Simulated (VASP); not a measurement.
Method: PBE GGA, VASP's PBE PAW potentials (set 64) (plane waves; VASP).

VASP input:

INCAR:
```
! general
SYSTEM =MnAs
PREC   =Accurate
ENCUT  =400   ! plane-wave cut-off (eV)
LREAL  =.False.   ! projection in real space or not
LASPH  =.True.   ! aspherical one-centre terms

! electronic loop
EDIFF  =1E-6   ! SCF stop (eV)
NELM   =100
ALGO   =Normal   ! blocked Davidson
LMAXMIX=4   ! l cut-off of mixed one-centre charges

! smearing
ISMEAR =1   ! Methfessel-Paxton
SIGMA  =0.1   ! width (eV)

! functional
GGA    =PE

! spin
ISPIN  =2   ! spin-polarised
MAGMOM =2*5.6 2*0.0

! ions
ISIF   =2   ! forces and stress, cell fixed

! output
LWAVE  =.False.
LCHARG =.False.
LORBIT =10
```

KPOINTS:
```
Automatic mesh
0
G
  9 9 5
```

File POSCAR:
```
MnAs
1
    1.9072440000    -3.1406900000     0.0000000000
    1.9072440000     3.1406900000     0.0000000000
    0.0000000000     0.0000000000     5.7573900000
Mn As
2 2
Direct
  0.0000000000   0.0000000000   0.5000000000
  0.0000000000   0.0000000000   0.0000000000
  0.3333330000   0.6666670000   0.2500000000
  0.6932610000   0.3599270000   0.7500000000
```

POTCAR, in this order: Mn_pv As (PBE.64 set). Program: vasp_std.

Output

File OUTCAR:
```
 ion  position               nearest neighbor table
   1  0.000  0.000  0.500-   4 2.54   3 2.54   4 2.54   3 2.61   3 2.61   4 2.68   2 2.88   2 2.88
  LATTYP: Found a base centered orthorhombic cell.
 ALAT       =     3.8144880000
 B/A-ratio  =     1.6467164138
 C/A-ratio  =     1.5093480436
 Subroutine PRICEL returns:
 Original cell was already a primitive cell.
 Subroutine GETGRP returns: Found  2 space group operations
The static configuration has the point symmetry C_1 .
 The point group associated with its full space group is C_1h.
The dynamic configuration has the point symmetry C_1 .
The overall configuration has the point symmetry C_1 .
 Subroutine INISYM returns: Found  2 space group operations
 Subroutine IBZKPT returns following result:
 Found    123 irreducible k-points:

 Following reciprocal coordinates:
            Coordinates               Weight
  0.000000  0.000000  0.000000      1.000000
  0.111111  0.000000  0.000000      2.000000
  0.000000  0.111111  0.000000      2.000000
  0.222222  0.000000  0.000000      2.000000
  0.000000  0.222222  0.000000      2.000000
  0.333333  0.000000  0.000000      2.000000
...
```

**OSZICAR**
```
       N       E                     dE             d eps       ncg     rms          rms(c)
DAV:   1     0.299012622942E+03    0.29901E+03   -0.17362E+04 15256   0.114E+03
DAV:   2    -0.118524967660E+02   -0.31087E+03   -0.29733E+03 14012   0.347E+02
DAV:   3    -0.290816356508E+02   -0.17229E+02   -0.16835E+02 15652   0.897E+01
DAV:   4    -0.294135251127E+02   -0.33189E+00   -0.33097E+00 15332   0.120E+01
DAV:   5    -0.294176078236E+02   -0.40827E-02   -0.40824E-02 15020   0.154E+00    0.227E+01
DAV:   6    -0.295724371868E+02   -0.15483E+00   -0.20507E+01 14792   0.483E+01    0.168E+01
DAV:   7    -0.281489177635E+02    0.14235E+01   -0.10685E+01 14616   0.374E+01    0.678E+00
DAV:   8    -0.281227463189E+02    0.26171E-01   -0.91833E-01 14824   0.727E+00    0.265E+00
DAV:   9    -0.281315992902E+02   -0.88530E-02   -0.11547E-01 15000   0.242E+00    0.158E+00
DAV:  10    -0.281275911042E+02    0.40082E-02   -0.15599E-02 15384   0.941E-01    0.604E-01
DAV:  11    -0.281312414833E+02   -0.36504E-02   -0.70184E-03 14424   0.578E-01    0.153E-01
DAV:  12    -0.281313908795E+02   -0.14940E-03   -0.55467E-04 14928   0.195E-01    0.568E-02
DAV:  13    -0.281314000088E+02   -0.91293E-05   -0.42411E-05 14884   0.508E-02    0.272E-02
DAV:  14    -0.281314061081E+02   -0.60993E-05   -0.79732E-06 14708   0.204E-02    0.901E-03
DAV:  15    -0.281314063239E+02   -0.21574E-06   -0.12017E-06  9644   0.824E-03
   1 F= -.28131406E+02 E0= -.28131747E+02  d E =0.102176E-02  mag=     6.3430
```

File OUTCAR:
```
------------------------ aborting loop because EDIFF is reached ----------------------------------------
  FORCE on cell =-STRESS in cart. coord.  units (eV):
  Direction    XX          YY          ZZ          XY          YZ          ZX
  --------------------------------------------------------------------------------------
  Total       -2.4343676     -0.7147989     -2.9258232      0.3420123      0.0000000      0.0000000
  in kB      -56.5470248    -16.6037998    -67.9628655      7.9444777      0.0000000      0.0000000
  external PRESSURE =     -47.0378967 kB  Pullay stress =       0.0000000 kB
  volume of cell :       68.97
      direct lattice vectors                 reciprocal lattice vectors
     1.907244000 -3.140690000  0.000000000     0.262158381 -0.159200685  0.000000000
     1.907244000  3.140690000  0.000000000     0.262158381  0.159200685  0.000000000
     0.000000000  0.000000000  5.757390000     0.000000000  0.000000000  0.173689814
 POSITION                                       TOTAL-FORCE (eV/Angst)
 -----------------------------------------------------------------------------------
      0.00000      0.00000      2.87870         0.248607      0.029096     -0.036591
      0.00000      0.00000      0.00000         0.248607      0.029096      0.036591
      1.90724      1.04690      1.43935         0.054099     -0.215003      0.000000
      2.00869     -1.04690      4.31804        -0.551312      0.156811      0.000000
 -----------------------------------------------------------------------------------
    total drift:                               -0.000045     -0.000009     -0.000000
  FREE ENERGIE OF THE ION-ELECTRON SYSTEM (eV)
  ---------------------------------------------------
  free  energy   TOTEN  =       -28.1314063239 eV

  energy  without entropy=      -28.1324280816  energy(sigma->0) =      -28.13174691

 total charge

# of ion       s       p       d       tot
------------------------------------------
    1        0.276   6.232   5.047  11.556
    2        0.276   6.232   5.047  11.556
    3        1.230   1.502   0.047   2.778
    4        1.230   1.503   0.047   2.781
--------------------------------------------------
tot          3.012  15.470  10.189  28.671

 magnetization (x)

# of ion       s       p       d       tot
------------------------------------------
    1        0.037   0.023   3.181   3.241
    2        0.037   0.023   3.181   3.241
    3        0.012  -0.150   0.007  -0.131
    4        0.012  -0.150   0.008  -0.131
--------------------------------------------------
tot          0.097  -0.253   6.377   6.221
```
(Selected blocks of OUTCAR.)

The moments were started parallel, and other spin orders were not tried in this run.

The compound is MnAs in the NiAs type structure. The cell was not relaxed at this level, atoms are displaced from their ideal sites. The run is one of a series of settings (MAGMOM = 5.6 5.6 0.0 0.0 against the base run), some of them coarse on purpose.
